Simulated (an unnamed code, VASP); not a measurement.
# NiS2 (1T-NiS2, 1 layer): VASP beside the unnamed code

Wanted: the spread between two codes on one cell, functional and k mesh. The structure shown is the start of the unnamed-code relaxation below; VASP solves that cell, so the two are compared at the walk's first step.

Calculated with the unnamed code; plane waves, with VASP 6.6.1 beside it; PBE and PBE with D3(BJ).

## 1. The starting structure

The cell holds 3 atoms: 2 S and 1 Ni. Its edges and angles: a = 3.350 Å, b = 3.350 Å, c = 19.037 Å, α = 90.0°, β = 90.0°, γ = 120.0°. Vacuum lies along c.

## 2. The unnamed code: relaxation, PBE

The unnamed code runs on its default PAW (the set named soft_2) files.

The two programs are compared at the cell with which this relaxation starts, whose forces are those of its first step.

input.yaml

```yaml
crystal:
  lattice:
    - [3.35, 0.0, 0.0]
    - [-1.675, 2.9011851027, 0.0]
    - [0.0, 0.0, 19.0374127384]
  atoms:
    - { symbol: S, position: [0.6666666667, 0.3333333333, 0.4464892429] }
    - { symbol: Ni, position: [0.0, 0.0, 0.5] }
    - { symbol: S, position: [0.3333333333, 0.6666666667, 0.5535107571] }
kpoints:
  mp_grid: { grid: [12, 12, 1] }
hamiltonian:
  xc: pbe
scf:
  occupations: { method: fermi_dirac, width: 0.05 }
  convergence: { dr2_threshold: 1.0e-08 }
efield:
  axis: 3
  dipole_correction: true
  ramp_position: 0.97
  ramp_width: 0.04
relax:
  f_tol: 0.01
  cell: { fix: [c, alpha, beta] }
output:
  write_potential: true
  write_density: true
  volumetric_format: npy
```

Started as:

```
$ dft run input.yaml --threads 4 --pin off --max-ram 8192MiB --backend cpu --events-out ev --progress --plain --runs-dir out
```

Numbers of over 12 decimals in the logs are rounded to 6 here.

Log:

```text
Warning: relax.cell: scf.convergence.dr2_threshold = 1e-8 eV is looser than the 3e-10 eV advised for a relaxation that steers and ends on the stress (1e-10 eV for each atom of the cell: 3). What an SCF threshold leaves in a stress goes as its square root, and in the free energy as the threshold itself, and one threshold admits the most on a small cell: [figures from the program's tests cut] Set scf.convergence.dr2_threshold to 3e-10 eV or tighter. The threshold is an SCF's pass mark: one that does not reach it within its budget of iterations ends unconverged, or closes short of it on a stop that the run arms, and scf.convergence.dr2_threshold's page says what that costs each kind of run
Engine: dft, x86_64-unknown-linux-gnu
Pseudopotentials: kind: paw
Pseudopotential: S, paw, valence charge 6, recommended cutoff 420 eV (normal), S.paw
Pseudopotential: Ni, paw, valence charge 18, recommended cutoff 420 eV (normal), Ni.paw
Functional definition: PBE
  parameter kappa = 0.804
  parameter beta = 0.066725
  exchange = pbe_x(kappa = kappa, mu = beta*pi^2/3)
  correlation = pbe_c(beta = beta)
Crystal: 3 atoms, lattice volume = 185.024 Å³
Basis set: ecut = 420 eV, 3639 PW (Γ), exchange–correlation on 48×48×256 points (8 copies of the dense FFT grid, shifted against one another)
Bands: 19, of which v1, the nominal top of the filled ones, is band 15 counted from 1 (14 counted from 0)
Symmetry: 6 space group operations
k-points: 19 of 144 (time reversal used)
Non-local potential: S, projectors of the file, l = 0: 2, l = 1: 2, l = 2: 2
Non-local potential: Ni, projectors of the file, l = 0: 3, l = 1: 2, l = 2: 3, l = 3: 1
PAW form: soft (Blöchl's): semilocal exchange-correlation on the pseudo side does not see the compensation charge
PAW one-centre angular grid: S, 110 points (default); XC on 64 Gauss nodes
PAW one-centre angular grid: Ni, 590 points (default); XC on 64 Gauss nodes
Initial density: superposition of atomic densities (neutral atoms: chi_scale 0, normalization atom), corrected by the library's trained network
Initial wavefunctions: pseudopotential atomic-orbital guess
Functional: x = pbe(κ = 0.804, μ = 0.219515), c = pbe(β = 0.066725)
SCF iter   1: F=—  HF=-7644.262000 eV  |F-HF|=—  |Δ(HF+E_count)|=         —  Δρ=3.65e-3  dr2=1.80e-2  ethr=1.77e-3  p=0.000 e·Å  D=3.84e-5 V/Å  ΔV_dip=-0.00 eV  dr2_dipole=4.38e-7  V_vac-E_F(+/−)=5.51/5.51 eV  ⟨swp⟩=8.7  Hψ=2376  notcnv=0
efield: sawtooth ramp at fractional position 0.9700 (set: `efield.ramp_position`, or a place that a band, a saddle search or an elastic batch's reference lends), width 0.0400; the density the first Hamiltonian is built on has a dipole p = 0.000 e·Å; the dipole correction subtracts the counter field D = 3.84e-5 V/Å, which shifts the + side's vacuum level by -0.00 eV against the − side's; the planar-averaged density in the ramp window peaks in size at 1.5e-5 e/Å³
preconditioner: auto → none  [insulator: Δε(μ)=0.510 eV  Ē_g=9.020 eV  σ=0.050 eV  W_gap=0.99  n_scr=12 (ndim 8)  ℏωp=12.8 eV  f_vac=0.708  D(μ)=0.03/eV (n_scr^D=0)  ε∞_Penn≈3.0]
SCF iter   2: F=—  HF=-7644.278489 eV  |F-HF|=—  |Δ(HF+E_count)|=   1.65e-2  Δρ=1.14e-2  dr2=1.93e-1  ethr=6.01e-5  p=-0.000 e·Å  D=-4.24e-4 V/Å  ΔV_dip=0.01 eV  dr2_dipole=1.08e-5  V_vac-E_F(+/−)=5.48/5.47 eV  ⟨swp⟩=3.2  Hψ=1077  notcnv=0
SCF iter   3: F=—  HF=-7644.260747 eV  |F-HF|=—  |Δ(HF+E_count)|=   1.77e-2  Δρ=2.97e-3  dr2=1.20e-2  ethr=6.01e-5  p=0.000 e·Å  D=1.40e-4 V/Å  ΔV_dip=-0.00 eV  dr2_dipole=8.12e-7  V_vac-E_F(+/−)=5.37/5.37 eV  ⟨swp⟩=2.6  Hψ=713  notcnv=0
SCF iter   4: F=—  HF=-7644.259982 eV  |F-HF|=—  |Δ(HF+E_count)|=   7.66e-4  Δρ=3.06e-4  dr2=1.79e-4  ethr=3.99e-5  p=-0.000 e·Å  D=-5.56e-5 V/Å  ΔV_dip=0.00 eV  dr2_dipole=2.90e-7  V_vac-E_F(+/−)=5.31/5.31 eV  ⟨swp⟩=2.1  Hψ=544  notcnv=0
SCF iter   5: F=—  HF=-7644.260015 eV  |F-HF|=—  |Δ(HF+E_count)|=   3.39e-5  Δρ=9.54e-5  dr2=5.46e-5  ethr=5.98e-7  p=0.000 e·Å  D=4.28e-4 V/Å  ΔV_dip=-0.01 eV  dr2_dipole=9.15e-6  V_vac-E_F(+/−)=5.30/5.31 eV  ⟨swp⟩=2.0  Hψ=548  notcnv=0
SCF iter   6: F=—  HF=-7644.260014 eV  |F-HF|=—  |Δ(HF+E_count)|=   1.74e-6  Δρ=1.18e-4  dr2=1.75e-4  ethr=1.82e-7  p=-0.001 e·Å  D=-8.08e-4 V/Å  ΔV_dip=0.02 eV  dr2_dipole=3.55e-5  V_vac-E_F(+/−)=5.31/5.29 eV  ⟨swp⟩=2.1  Hψ=523  notcnv=0
SCF iter   7: F=—  HF=-7644.259990 eV  |F-HF|=—  |Δ(HF+E_count)|=   2.39e-5  Δρ=3.30e-5  dr2=1.12e-6  ethr=1.82e-7  p=0.000 e·Å  D=4.76e-5 V/Å  ΔV_dip=-0.00 eV  dr2_dipole=6.46e-8  V_vac-E_F(+/−)=5.30/5.30 eV  ⟨swp⟩=2.1  Hψ=473  notcnv=0
[...]
Crystal: 3 atoms, lattice volume = 184.618 Å³
iter 1 solved again at ethr=6.44e-7 eV; its pass at ethr=3.10e-3 eV (dr2=1.93e-4 eV) is discarded
SCF iter   1: F=—  HF=-7644.550329 eV  |F-HF|=—  |Δ(HF+E_count)|=         —  Δρ=3.24e-4  dr2=1.40e-4  ethr=6.44e-7  p=0.000 e·Å  D=1.57e-5 V/Å  ΔV_dip=-0.00 eV  dr2_dipole=1.17e-11  V_vac-E_F(+/−)=5.53/5.53 eV  ⟨swp⟩=3.0  Hψ=2440  notcnv=0
[...]
SCF iter   8: F=-7644.550285 eV  HF=-7644.550285 eV  |F-HF|=1.43e-9  |Δ(HF+E_count)|=   4.66e-9  Δρ=1.34e-6  dr2=2.51e-9  ethr=3.33e-11  p=0.000 e·Å  D=1.63e-5 V/Å  ΔV_dip=-0.00 eV  dr2_dipole=8.56e-14  V_vac-E_F(+/−)=5.54/5.54 eV  ⟨swp⟩=9.1  Hψ=2460  notcnv=0
SCF 4 converged in 8 iterations: F = -7644.550285 eV  dr2 = 2.51e-9
relax step   4: F+E_penalty+E_count = -7644.55028523 eV  Δ(F+E_penalty+E_count) = -1.193e-3 eV  max|allowed force component| = 3.947e-3 eV/Å  Δτ_max = 0.0016 Å  P = +0.022 GPa  Ω = 184.618 Å³  energy of the carried Pulay correction = +1.668e-5 eV  fix = [c, alpha, beta]  reactions: c +0.010 GPa  (8 SCF iters, accepted)
Initial wavefunctions: pseudopotential atomic-orbital guess (no wavefunctions were taken with the density)
iter 1 solved again at ethr=2.03e-6 eV; its pass at ethr=3.10e-3 eV (dr2=6.09e-4 eV) is discarded
SCF iter   1: F=—  HF=-7644.550281 eV  |F-HF|=—  |Δ(HF+E_count)|=         —  Δρ=3.21e-6  dr2=1.35e-8  ethr=2.03e-6  p=0.000 e·Å  D=1.63e-5 V/Å  ΔV_dip=-0.00 eV  dr2_dipole=2.38e-15  V_vac-E_F(+/−)=5.54/5.54 eV  ⟨swp⟩=3.5  Hψ=3337  notcnv=0
efield: sawtooth ramp at fractional position 0.9700 (set: `efield.ramp_position`, or a place that a band, a saddle search or an elastic batch's reference lends), width 0.0400; the density the first Hamiltonian is built on has a dipole p = 0.000 e·Å; the dipole correction subtracts the counter field D = 1.63e-5 V/Å, which shifts the + side's vacuum level by -0.00 eV against the − side's; the planar-averaged density in the ramp window peaks in size at 1.5e-5 e/Å³
eigensolver tolerance schedule: the retry pair's looser diagonalisation over-reported the residual by 45004.35 of it (diagonalisation noise at an unbounded share of the residual, at the tolerance the schedule requests for it); recorded, not acted on — ethr = c·dr2/N_el stays at c = 1.0e-1
preconditioner: auto → none  [insulator: Δε(μ)=0.619 eV  Ē_g=8.575 eV  σ=0.050 eV  W_gap=0.99  n_scr=12 (ndim 8)  ℏωp=12.8 eV  f_vac=0.694  D(μ)=0.01/eV (n_scr^D=0)  ε∞_Penn≈3.2]
SCF iter   2: F=—  HF=-7644.550270 eV  |F-HF|=—  |Δ(HF+E_count)|=   1.19e-5  Δρ=1.12e-5  dr2=1.98e-7  ethr=4.51e-11  p=0.000 e·Å  D=1.63e-5 V/Å  ΔV_dip=-0.00 eV  dr2_dipole=1.36e-12  V_vac-E_F(+/−)=5.54/5.54 eV  ⟨swp⟩=4.7  Hψ=1165  notcnv=0
SCF iter   3: F=-7644.550270 eV  HF=-7644.550270 eV  |F-HF|=6.50e-9  |Δ(HF+E_count)|=   1.76e-8  Δρ=2.51e-6  dr2=8.50e-9  ethr=3.33e-11  p=0.000 e·Å  D=1.61e-5 V/Å  ΔV_dip=-0.00 eV  dr2_dipole=6.96e-13  V_vac-E_F(+/−)=5.54/5.54 eV  ⟨swp⟩=10.6  Hψ=2974  notcnv=0
SCF 5 converged in 3 iterations: F = -7644.550270 eV  dr2 = 8.50e-9
relax step   5: F+E_penalty+E_count = -7644.55026951 eV  Δ(F+E_penalty+E_count) = +1.572e-5 eV  max|allowed force component| = 3.962e-3 eV/Å  Δτ_max = 0.0000 Å  P = +0.021 GPa  Ω = 184.618 Å³  fix = [c, alpha, beta]  reactions: c +0.008 GPa  stress off target by 2.76e-2 GPa on what of the cell is left free  SCF on the basis re-selected at this cell (its energy is not comparable with the rows above)  (3 SCF iters)
basis re-selected at this cell: Δ(F+E_penalty+E_count) = +1.572e-5 eV, ΔP = -0.001 GPa vs the last step (what re-selecting the basis moved, of the pressure what is left beyond the Pulay correction that the steps carried, after the strain that the cell walked since its last selection, with what the two solves' SCF thresholds leave and, on support functions, any second-order correction that the steps lacked; it is no m [...]
SCF converged after 3 iterations
Free energy (F): -7644.550270 eV
Harris-Foulkes:  -7644.550270 eV  (|F-HF|=6.50e-9)
Internal energy: -7644.550121 eV  (E = F + TS)
E sigma→0 (E₀):  -7644.550195 eV
Entropy (-TS):   -0.000149 eV (-0.050 meV/atom)
Fermi energy:    -1.653439 eV
Dipole field:    D = 0.000017 V/Å  (p = 0.000018 e·Å, saw-weighted, corrected)
Work function:   Φ+ = 5.5423 eV   Φ− = 5.5426 eV
Levels:          The Fermi level and band energies are counted from a zero that moves with the ramp; work functions are not
--- Per-component energies (eV) ---
  E_band       = -755.515074
  E_kinetic    = 493.331951
  E_local      = -23583.969016  (includes V_loc(G=0)·N_el)
  E_nonlocal   = 687.480603
  E_hartree    = 11228.856692
  E_xc         = -278.436902
  E_vxc        = -283.466101  (∫ρ·V_xc dr)
  E_paw        = -2825.626347  (= ΣΔE_a)
  E_vpaw       = -526.614945  (= ΣTr[D̂ρ^β])
  E_aug_tail   = 0.000490  (compensation charges beyond the density's cutoff)
  E_efield     = 0.000000  (sawtooth field / dipole correction)
  E_vefield    = -0.000099  (∫n·V_field dr)
  E_ewald      = 6633.812409
  E_smearing   = -0.000149  (= −TS)
  E_closure    = 0.000000  (closes the sum)
  Σ components = -7644.550270   (vs F -7644.550270, Δ=0.00e0)
--- Forces (eV/Å), atoms counted from 1 ---
  atom   1  S      0.00000000    -0.00000000    -0.00396214
  atom   2  Ni    -0.00000000     0.00000000     0.00000049
  atom   3  S      0.00000000     0.00000000     0.00396120
  max |Σ_I F_I| component: 4.49e-7 eV/Å
--- Stress (GPa, compression-positive) ---
        0.027638       0.000000      -0.000000
        0.000000       0.027638      -0.000000
       -0.000000      -0.000000       0.008276
  P = ⅓ Tr σ = 0.0212 GPa (0.212 kbar)
--- Band table (eV; the first three rows and the last of 19) ---
  k-point 0: bands = [... 11 lower, -3.2307, -2.6570, -1.9278, -1.9278, -0.0578, -0.0578, 3.2829, 3.4781]
  k-point 1: bands = [... 11 lower, -3.3351, -2.5290, -2.2055, -2.0108, -0.4125, -0.1110, 3.4221, 3.6110]
  k-point 2: bands = [... 11 lower, -3.6375, -2.6786, -2.2741, -2.2395, -1.1092, -0.2002, 3.7874, 3.9298]
  k-point 18: bands = [... 11 lower, -4.8182, -4.1243, -3.3266, -3.3266, -1.0446, -1.0446, 5.0896, 6.7790]
--- Relaxed structure (4 steps of the walk, 4 accepted, 1 SCFs on fresh bases) ---
  F+E_penalty+E_count = -7644.55026951 eV   max|allowed force component| = 3.962e-3 eV/Å   (the final SCF, on the basis selected at the relaxed cell)
  cell:  # Å, volume = 184.6177 Å³
    - [3.346319, 0.0, 0]
    - [-1.673159, 2.897997, 0]
    - [0, 0, 19.0374127384]
  atoms:
    - { symbol: S, position: [0.666667, 0.333333, 0.438514] }
    - { symbol: Ni, position: [0, 0, 0.500000] }
    - { symbol: S, position: [0.333333, 0.666667, 0.561486] }
```

Wall time 8.7 s (4 threads of AMD EPYC 7R13 (Zen 3), shared host); peak memory 0.49 GiB.

The column dr2 measures how far the density is from self-consistency, as an energy; F and HF (Harris–Foulkes) agree once it is small.

## 3. VASP: single point, PBE, start cell

The same cell, functional, mesh and smearing now go to VASP, with its own data sets.

Lines of VASP's logs that name or quote its potential files are left out.

INCAR

```
SYSTEM = NiS2
PREC = Accurate
ENCUT = 520
EDIFF = 1E-06
NELM = 120
ISMEAR = -1
SIGMA = 0.05
LREAL = .FALSE.
ALGO = Normal
GGA = PE
NBANDS = 17
LASPH = .TRUE.
LORBIT = 11
LWAVE = .FALSE.
LCHARG = .FALSE.
ISIF = 2
LDIPOL = .TRUE.
IDIPOL = 3
DIPOL = 0.5 0.5 0.5
LVHAR = .TRUE.
GGA_COMPAT = .FALSE.
EFERMI = MIDGAP
NELMDL = -8
KPAR = 2
```

POSCAR

```
NiS2
1.0
    3.3500000000      0.0000000000      0.0000000000
   -1.6750000000      2.9011850000      0.0000000000
    0.0000000000      0.0000000000     19.0374130000
S Ni
2 1
Direct
    0.6666667241      0.3333334482      0.4464892367
    0.3333332759      0.6666665518      0.5535107633
    0.0000000000      0.0000000000      0.4999999737
```

KPOINTS

```
Automatic mesh
0
Gamma
12 12 1
0 0 0
```

Potentials, in the order of the species: S and Ni (PBE family, release 64).

Started as:

```
$ mpirun -np 2 vasp_std
```

Log:

```text
[banner, memory and clock lines left out]
running    2 mpi-ranks, on    1 nodes
 distrk:  each k-point on    1 cores,    2 groups
 distr:  one band on    1 cores,    1 groups

 POSCAR found type information on POSCAR S Ni
 POSCAR found :  2 types and       3 ions
 LDA part: xc-table for (Slater+PW92), standard interpolation
 POSCAR, INCAR and KPOINTS ok, starting setup
 FFT: planning ... GRIDC
 FFT: planning ... GRID_SOFT
 FFT: planning ... GRID
 WAVECAR not read
 entering main loop
       N       E                     dE             d eps       ncg     rms          rms(c)
DAV:   1     0.160330425517E+03    0.16033E+03   -0.84000E+03   646   0.102E+03
DAV:   2     0.508829799140E+01   -0.15524E+03   -0.14914E+03   808   0.229E+02
DAV:   3    -0.163286122017E+02   -0.21417E+02   -0.20896E+02   763   0.902E+01
DAV:   4    -0.170406455316E+02   -0.71203E+00   -0.70856E+00   904   0.198E+01
DAV:   5    -0.170600821063E+02   -0.19437E-01   -0.19434E-01   927   0.302E+00
DAV:   6    -0.170607053564E+02   -0.62325E-03   -0.62322E-03   961   0.475E-01
DAV:   7    -0.170607218584E+02   -0.16502E-04   -0.16502E-04   986   0.666E-02
DAV:   8    -0.170607223587E+02   -0.50030E-06   -0.50028E-06   913   0.876E-03    0.210E+01
DAV:   9    -0.246281078598E+02   -0.75674E+01   -0.66918E+01   691   0.187E+02    0.376E+01
DAV:  10    -0.167664768889E+02    0.78616E+01   -0.10131E+01   809   0.735E+01    0.180E+01
DAV:  11    -0.143698130237E+02    0.23967E+01   -0.15648E+01   863   0.939E+01    0.748E+00
DAV:  12    -0.140950870079E+02    0.27473E+00   -0.34201E+00   852   0.308E+01    0.206E+00
DAV:  13    -0.141023010730E+02   -0.72141E-02   -0.22387E-01   773   0.357E+00    0.127E+00
DAV:  14    -0.140983344960E+02    0.39666E-02   -0.10999E-02  1071   0.150E+00    0.814E-01
[...]
DAV:  21    -0.140962900692E+02   -0.46688E-04   -0.65229E-06   760   0.113E-02    0.145E-02
DAV:  22    -0.140963039623E+02   -0.13893E-04   -0.23011E-06   605   0.911E-03    0.490E-03
DAV:  23    -0.140963098978E+02   -0.59354E-05   -0.19087E-06   671   0.278E-02    0.415E-03
DAV:  24    -0.140963133861E+02   -0.34883E-05   -0.41144E-07   652   0.663E-03    0.170E-03
DAV:  25    -0.140963147866E+02   -0.14005E-05   -0.21883E-07   643   0.335E-03    0.133E-03
DAV:  26    -0.140963172180E+02   -0.24314E-05   -0.83469E-08   604   0.209E-03    0.563E-04
DAV:  27    -0.140963190802E+02   -0.18622E-05   -0.67610E-08   636   0.198E-03    0.287E-04
DAV:  28    -0.140963194399E+02   -0.35967E-06   -0.86244E-09   635   0.558E-04
   1 F= -.14096319E+02 E0= -.14095982E+02  d E =-.675537E-03
```

Hardware: 2 MPI ranks of Intel Xeon 6975P-C (Granite Rapids), shared host.

OUTCAR, selected parts (step 3):

```text
ion  position               nearest neighbor table
   1  0.667  0.333  0.446-   3 2.19   3 2.19   3 2.19
   2  0.333  0.667  0.554-   3 2.19   3 2.19   3 2.19
   3  0.000  0.000  0.500-   1 2.19   2 2.19   1 2.19   1 2.19   2 2.19   2 2.19

  LATTYP: Found a hexagonal cell.
 ALAT       =     3.3500000000
 C/A-ratio  =     5.6828098507

 Subroutine GETGRP returns: Found 12 space group operations
 (whereof 12 operations were pure point group operations)

The static configuration has the point symmetry D_3d.

 Found     19 irreducible k-points:

   k-points           NKPTS =     19   k-points in BZ     NKDIM =     19   number of bands    NBANDS=     17

   dimension x,y,z NGX =    28 NGY =   28 NGZ =  144
   dimension x,y,z NGXF=    56 NGYF=   56 NGZF=  288

   ENCUT  =  520.0 eV  38.22 Ry    6.18 a.u.   6.23  6.23 35.40*2*pi/ulx,y,z

   NELECT =      22.0000    total number of electrons

 k-points in reciprocal lattice and weights: Automatic mesh
   0.00000000  0.00000000  0.00000000       0.007
   0.08333333 -0.00000000  0.00000000       0.042
   0.16666667  0.00000000  0.00000000       0.042
   0.25000000 -0.00000000  0.00000000       0.042
   0.33333333 -0.00000000  0.00000000       0.042
   0.41666667  0.00000000  0.00000000       0.042
   0.50000000 -0.00000000  0.00000000       0.021
   0.08333333  0.08333333  0.00000000       0.042
   0.16666667  0.08333333  0.00000000       0.083
[...]
0.33333333  0.25000000  0.00000000       0.083
   0.33333333  0.33333333  0.00000000       0.014

 dipolmoment           0.000000      0.000000      0.000002 electrons x Angstroem

 average (electrostatic) potential at core
       1 -94.5081       2 -94.5080       3 -94.9860

 E-fermi :  -2.1742

 k-point     1 :       0.0000    0.0000    0.0000
  band No.  band energies     occupation
    ...
      7      -5.4099      2.00000
      8      -3.7809      2.00000
      9      -3.1390      2.00000
     10      -2.9205      2.00000
     11      -2.9205      2.00000
     12      -0.7649      0.00000
     13      -0.7649      0.00000
     14       2.4368      0.00000
     15       2.5379      0.00000
     16       3.4684      0.00000
    ...

 k-point     2 :       0.0833   -0.0000    0.0000
  band No.  band energies     occupation
    ...
      7      -5.4696      2.00000
      8      -3.9378      2.00000
      9      -3.2013      2.00000
     10      -3.0414      2.00000
     11      -2.9709      2.00000
     12      -1.0601      0.00000
     13      -0.7807      0.00000
     14       2.6369      0.00000
     15       2.6687      0.00000
     16       3.6076      0.00000
    ...

 k-point     3 :       0.1667    0.0000    0.0000
  band No.  band energies     occupation
    ...
      7      -5.6204      2.00000
      8      -4.4118      2.00000
      9      -3.5768      2.00000
     10      -3.3903      2.00000
     11      -2.5922      1.99953
     12      -1.7266      0.00026
     13      -0.7840      0.00000
     14       2.9925      0.00000
     15       3.0295      0.00000
     16       3.8511      0.00000
    ...

  Total        3.2743500      3.2743498      3.9729066      0.0000000      0.0000000      0.0000000
  in kB       28.3535551     28.3535531     34.4025615      0.0000000      0.0000000      0.0000000
  external PRESSURE =      30.3698899 kB  Pullay stress =       0.0000000 kB

  energy-cutoff  :      520.00
  volume of cell :      185.02
      direct lattice vectors                 reciprocal lattice vectors
     3.350000000  0.000000000  0.000000000     0.298507463  0.172343370  0.000000000
    -1.675000000  2.901185000  0.000000000     0.000000000  0.344686740  0.000000000
     0.000000000  0.000000000 19.037413000     0.000000000  0.000000000  0.052528145

 POSITION                                       TOTAL-FORCE (eV/Angst)
 -----------------------------------------------------------------------------------
      1.67500      0.96706      8.50000         0.000000      0.000000     -1.957590
      0.00000      1.93412     10.53741        -0.000000     -0.000000      1.957590
      0.00000      0.00000      9.51871         0.000000     -0.000000      0.000000
 -----------------------------------------------------------------------------------
    total drift:                                0.000000      0.000000      0.000276

  FREE ENERGIE OF THE ION-ELECTRON SYSTEM (eV)
  ---------------------------------------------------
  free  energy   TOTEN  =       -14.0963194399 eV

  energy  without entropy=      -14.0956439029  energy(sigma->0) =      -14.09598167

 vacuum level on the upper side and lower side of the slab         3.104         3.104

 total charge
# of ion       s       p       d       tot
------------------------------------------
    1        1.371   2.298   0.000   3.669
    2        1.371   2.298   0.000   3.669
    3        0.532   0.804   8.373   9.709
--------------------------------------------------
tot          3.274   5.400   8.373  17.046

[... 3 further parts left out ...]
```

This run has no spin polarisation, so a moment on Ni, if there is one, isn't seen.

## 4. Side by side

Known differences besides the potentials themselves: the data sets hold 30 valence electrons in the unnamed code (on its default PAW (the set named soft_2) files) and 22 in VASP; the cutoff is 420 eV in the unnamed code and 520 eV in VASP. Total energies have different zeros and are not compared.

Forces (eV/Å; atoms numbered as in POSCAR):

| atom | unnamed code x, y, z | VASP x, y, z |
| --- | --- | --- |
| S1 | 0.000, 0.000, -2.003 | 0.000, 0.000, -1.958 |
| S2 | 0.000, 0.000, 2.003 | 0.000, 0.000, 1.958 |
| Ni3 | 0.000, 0.000, 0.000 | 0.000, 0.000, 0.000 |

The forces differ by 22 meV/Å r.m.s., which is 2.3 % of the r.m.s. force of 0.923 eV/Å (both taken over all components). Where the cell holds vacuum, a pressure given here is an average over it and none of the material.

[end of part 1 of 2]

[Lines on the potential files, build, host, timing and source positions are cut from VASP's logs without a mark.]

[Logs are printed without paths, hosts, clocks, repeated set-up lines and the standing remarks that a program may print on its own settings, such as how far it seeks lower states.]

[Hosts, paths, dates, database ids (printed as entryN), source tags and the programs' standing remarks are cut or masked in the printed files.]

[VASP runs that did not converge can be left out without a line of their own.]
